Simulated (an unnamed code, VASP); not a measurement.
# Cross-check of Cu16Te (Cu(111)-(2x2)-Te, top site) between VASP and the unnamed code

One calculation is typed for both programs; each brings its own data sets. How far apart do they land? Of the first pair: The structure shown is the start of the unnamed-code relaxation below; VASP solves that cell, so the two are compared at the walk's first step.

Calculated with the unnamed code; plane waves, with VASP 6.6.1 beside it; PBEsol and PBE.

**1. Starting point**

The cell holds 17 atoms: 16 Cu and 1 Te. Cell: a = 5.105 Å, b = 5.105 Å, c = 26.006 Å, α = 90.0°, β = 90.0°, γ = 60.0°. Vacuum lies along c.

**2. The unnamed code: relaxation, PBEsol**

The unnamed code runs on its default PAW (the set named soft_2) files.

The two programs are compared at the cell with which this relaxation starts, whose forces are those of its first step.

Input file input.yaml:

```yaml
crystal:
  lattice:
    - [5.1053109602, 0.0, 0.0]
    - [2.5526554801, 4.4213289857, 0.0]
    - [0.0, 0.0, 26.0061739527]
  atoms:
    - { symbol: Cu, position: [0.0, 0.0, 0.3268454643] }
    - { symbol: Cu, position: [0.0, 0.5, 0.3268454643] }
    - { symbol: Cu, position: [0.5, 0.0, 0.3268454643] }
    - { symbol: Cu, position: [0.5, 0.5, 0.3268454643] }
    - { symbol: Cu, position: [0.16666667, 0.16666667, 0.4069892977] }
    - { symbol: Cu, position: [0.16666667, 0.66666667, 0.4069892977] }
    - { symbol: Cu, position: [0.66666667, 0.16666667, 0.4069892977] }
    - { symbol: Cu, position: [0.66666667, 0.66666667, 0.4069892977] }
    - { symbol: Cu, position: [0.33333333, 0.33333333, 0.487133131] }
    - { symbol: Cu, position: [0.33333333, 0.83333333, 0.487133131] }
    - { symbol: Cu, position: [0.83333333, 0.33333333, 0.487133131] }
    - { symbol: Cu, position: [0.83333333, 0.83333333, 0.487133131] }
    - { symbol: Cu, position: [0.0, 0.0, 0.5672769644] }
    - { symbol: Cu, position: [0.0, 0.5, 0.5672769644] }
    - { symbol: Cu, position: [0.5, 0.0, 0.5672769644] }
    - { symbol: Cu, position: [0.5, 0.5, 0.5672769644] }
    - { symbol: Te, position: [0.0, 0.0, 0.6731545357] }
kpoints:
  mp_grid: { grid: [6, 6, 1] }
hamiltonian:
  xc: pbesol
scf:
  occupations: { method: fermi_dirac, width: 0.1 }
  convergence: { dr2_threshold: 1.0e-08 }
efield:
  axis: 3
  dipole_correction: true
  ramp_position: 0.97
  ramp_width: 0.06
relax:
  f_tol: 0.015
  max_steps: 90
  constraints: [{ sites: [0, 1, 2, 3, 4, 5, 6, 7] }]
output:
  write_potential: true
  write_density: true
  volumetric_format: npy
```

Started as:

```sh
> dft run input.yaml --threads 4 --pin off --max-ram 12288MiB --backend cpu --events-out ev --progress --plain --runs-dir out
```

Numbers of over 12 decimals in the logs are rounded to 6 here.

The log of the run:

```text
Engine: dft, aarch64-unknown-linux-gnu
Pseudopotentials: kind: paw
Pseudopotential: Cu, paw, valence charge 19, recommended cutoff 420 eV (normal), Cu.paw
Pseudopotential: Te, paw, valence charge 16, recommended cutoff 420 eV (normal), Te.paw
Functional definition: PBEsol
  exchange = pbesol_x
  correlation = pbesol_c
Crystal: 17 atoms, lattice volume = 587.018 Å³
Basis set: ecut = 420 eV, 11553 PW (Γ), exchange–correlation on 72×72×360 points (8 copies of the dense FFT grid, shifted against one another)
Bands: 192, of which v1, the nominal top of the filled ones, is band 160 counted from 1 (159 counted from 0)
Symmetry: 6 space group operations
Space group: P3m1 (ITA 156), of the structure as read, at distance tolerance 8.4e-5 Å
k-points: 7 of 36 (time reversal used)
Non-local potential: Cu, projectors of the file, l = 0: 3, l = 1: 2, l = 2: 3, l = 3: 1
Non-local potential: Te, projectors of the file, l = 0: 2, l = 1: 2, l = 2: 2, l = 3: 2
PAW form: soft (Blöchl's): semilocal exchange-correlation on the pseudo side does not see the compensation charge
PAW frozen core: Cu, regenerated for the run's functional, and the local potential with it (the file was generated under x = pbe(κ = 0.804, μ = 0.219515), c = pbe(β = 0.066725))
PAW frozen core: Te, regenerated for the run's functional, and the local potential with it (the file was generated under x = pbe(κ = 0.804, μ = 0.219515), c = pbe(β = 0.066725))
PAW one-centre angular grid: Cu, 590 points (default); XC on 64 Gauss nodes
PAW one-centre angular grid: Te, 590 points (default); XC on 64 Gauss nodes
Initial density: superposition of atomic densities (neutral atoms: chi_scale 0, normalization atom), corrected by the library's trained network
Initial wavefunctions: pseudopotential atomic-orbital guess
Functional: x = pbesol(κ = 0.804, μ = 0.123457), c = pbesol(β = 0.046)
SCF iter   1: F=—  HF=-112316.888122 eV  |F-HF|=—  |Δ(HF+E_count)|=         —  Δρ=1.26e-2  dr2=7.79e-1  ethr=1.77e-3  p=-0.056 e·Å  D=-1.71e-2 V/Å  ΔV_dip=0.44 eV  dr2_dipole=9.02e-2  V_vac-E_F(+/−)=5.32/4.88 eV  ⟨swp⟩=6.6  Hψ=5321  notcnv=0  defer=110
efield: sawtooth ramp at fractional position 0.9700 (set: `efield.ramp_position`, or a place that a band, a saddle search or an elastic batch's reference lends), width 0.0600; the density the first Hamiltonian is built on has a dipole p = -0.056 e·Å; the dipole correction subtracts the counter field D = -1.71e-2 V/Å, which shifts the + side's vacuum level by +0.44 eV against the − side's; the planar-averaged density in the ramp window peaks in size at 5.5e-5 e/Å³
preconditioner: auto → LDOS  [metal: Δε(μ)=0.033 eV  Ē_g=8.125 eV  σ=0.100 eV  W_gap=0.08  n_scr=128 (ndim 8)  ℏωp=20.7 eV  f_vac=0.582  D(μ)=8.98/eV (n_scr^D=54)  β→1.0]
SCF iter   2: F=—  HF=-112317.633888 eV  |F-HF|=—  |Δ(HF+E_count)|=   7.46e-1  Δρ=3.21e-2  dr2=3.28e0  ethr=2.43e-4  p=-0.041 e·Å  D=-1.25e-2 V/Å  ΔV_dip=0.32 eV  dr2_dipole=3.57e-3  V_vac-E_F(+/−)=5.41/5.08 eV  ⟨swp⟩=3.0  Hψ=3266  notcnv=0  defer=124  recentre
SCF iter   3: F=—  HF=-112316.802770 eV  |F-HF|=—  |Δ(HF+E_count)|=   8.31e-1  Δρ=3.82e-3  dr2=7.95e-2  ethr=2.43e-4  p=-0.055 e·Å  D=-1.68e-2 V/Å  ΔV_dip=0.44 eV  dr2_dipole=1.02e-2  V_vac-E_F(+/−)=5.36/4.93 eV  ⟨swp⟩=2.6  Hψ=2726  notcnv=0  defer=126
SCF iter   4: F=—  HF=-112316.792109 eV  |F-HF|=—  |Δ(HF+E_count)|=   1.07e-2  Δρ=6.02e-4  dr2=5.23e-3  ethr=2.48e-5  p=-0.055 e·Å  D=-1.70e-2 V/Å  ΔV_dip=0.44 eV  dr2_dipole=7.66e-4  V_vac-E_F(+/−)=5.39/4.94 eV  ⟨swp⟩=2.1  Hψ=2119  notcnv=0  defer=126
SCF iter   5: F=—  HF=-112316.791952 eV  |F-HF|=—  |Δ(HF+E_count)|=   1.57e-4  Δρ=4.29e-4  dr2=1.47e-3  ethr=1.63e-6  p=-0.055 e·Å  D=-1.69e-2 V/Å  ΔV_dip=0.44 eV  dr2_dipole=1.58e-6  V_vac-E_F(+/−)=5.40/4.96 eV  ⟨swp⟩=2.1  Hψ=1834  notcnv=0  defer=126
SCF iter   6: F=—  HF=-112316.791941 eV  |F-HF|=—  |Δ(HF+E_count)|=   1.11e-5  Δρ=8.17e-5  dr2=2.67e-4  ethr=4.59e-7  p=-0.055 e·Å  D=-1.68e-2 V/Å  ΔV_dip=0.44 eV  dr2_dipole=8.85e-6  V_vac-E_F(+/−)=5.40/4.96 eV  ⟨swp⟩=2.0  Hψ=1697  notcnv=0  defer=126
SCF iter   7: F=—  HF=-112316.791992 eV  |F-HF|=—  |Δ(HF+E_count)|=   5.09e-5  Δρ=1.03e-4  dr2=1.13e-4  ethr=8.34e-8  p=-0.054 e·Å  D=-1.66e-2 V/Å  ΔV_dip=0.43 eV  dr2_dipole=4.53e-5  V_vac-E_F(+/−)=5.40/4.97 eV  ⟨swp⟩=2.0  Hψ=1818  notcnv=0  defer=126
SCF iter   8: F=—  HF=-112316.792025 eV  |F-HF|=—  |Δ(HF+E_count)|=   3.33e-5  Δρ=4.14e-5  dr2=3.58e-5  ethr=3.53e-8  p=-0.054 e·Å  D=-1.66e-2 V/Å  ΔV_dip=0.43 eV  dr2_dipole=1.68e-5  V_vac-E_F(+/−)=5.40/4.97 eV  ⟨swp⟩=1.7  Hψ=1323  notcnv=0  defer=126
SCF iter   9: F=—  HF=-112316.791988 eV  |F-HF|=—  |Δ(HF+E_count)|=   3.75e-5  Δρ=4.40e-5  dr2=1.09e-5  ethr=1.12e-8  p=-0.054 e·Å  D=-1.65e-2 V/Å  ΔV_dip=0.43 eV  dr2_dipole=6.94e-7  V_vac-E_F(+/−)=5.41/4.98 eV  ⟨swp⟩=2.0  Hψ=1855  notcnv=0  defer=126
[...]
k-point 1: bands = [... 156 lower, 1.8702, 2.3937, 2.6264, 2.7399, 2.7696, 3.2495, 3.5348, 3.8631, ... 28 higher]
  k-point 2: bands = [... 156 lower, 1.9717, 2.0580, 2.5860, 2.7102, 2.9307, 3.2800, 3.4994, 3.6616, ... 28 higher]
  k-point 6: bands = [... 156 lower, 1.6286, 1.6616, 1.6799, 2.6860, 2.6975, 3.2144, 4.6848, 4.6995, ... 28 higher]
--- Relaxed structure (7 steps of the walk, 7 accepted, 0 SCFs on fresh bases) ---
  F+E_penalty+E_count = -112317.80831075 eV   max|allowed force component| = 8.952e-4 eV/Å
  atoms:
    - { symbol: Cu, position: [0.0, 0.0, 0.3268454643] }
    - { symbol: Cu, position: [2.7755575615628914e-17, 0.500000, 0.3268454643] }
    - { symbol: Cu, position: [0.500000, 0.0, 0.3268454643] }
    - { symbol: Cu, position: [0.5, 0.500000, 0.3268454643] }
    - { symbol: Cu, position: [0.166667, 0.166667, 0.4069892977] }
    - { symbol: Cu, position: [0.166667, 0.666667, 0.4069892977] }
    - { symbol: Cu, position: [0.666667, 0.166667, 0.4069892977] }
    - { symbol: Cu, position: [0.666667, 0.666667, 0.4069892977] }
    - { symbol: Cu, position: [0.333333, 0.333333, 0.487285] }
    - { symbol: Cu, position: [0.341934, 0.829033, 0.484100] }
    - { symbol: Cu, position: [0.829033, 0.341934, 0.484100] }
    - { symbol: Cu, position: [0.829033, 0.829033, 0.484100] }
    - { symbol: Cu, position: [-2.4381920817532046e-18, 0, 0.554343] }
    - { symbol: Cu, position: [-0.00165064, 0.500825, 0.567055] }
    - { symbol: Cu, position: [0.500825, -0.00165064, 0.567055] }
    - { symbol: Cu, position: [0.500825, 0.500825, 0.567055] }
    - { symbol: Te, position: [-5.439124969878394e-18, 0, 0.644302] }
```

The job ended after 4.1 min (4 threads of Arm Neoverse V1, shared host; peak memory 2.6 GiB).

[end of part 1 of 3]

[Lines on the potential files, build, host, timing and source positions are cut from VASP's logs without a mark.]

[Logs are printed without paths, hosts, clocks, repeated set-up lines and the standing remarks that a program may print on its own settings, such as how far it seeks lower states.]

[Hosts, paths, dates, database ids (printed as entryN), source tags and the programs' standing remarks are cut or masked in the printed files.]

[VASP runs that did not converge can be left out without a line of their own.]
